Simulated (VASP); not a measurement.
Energy against volume of TlBr (CsCl type). These are MS2 meta-GGA, VASP's PBE PAW potentials (set 64) (plane waves; VASP) values and carry that method's errors.

```
V (Å³/atom)  E (eV/atom)
-----------  -----------
29.282           6.62793
30.216           6.62017
31.151           6.61766
32.086           6.61956
33.020           6.62513
```

Fit a third-order Birch-Murnaghan equation of state.

```
Item                                            Result
---------------------------------------  -------------
volume per atom                          31.19 Å³/atom
bulk modulus                                  24.9 GPa
pressure derivative of the bulk modulus           4.94
lattice constant a                             3.966 Å
```

The compound is TlBr in the CsCl type structure. It was relaxed first.
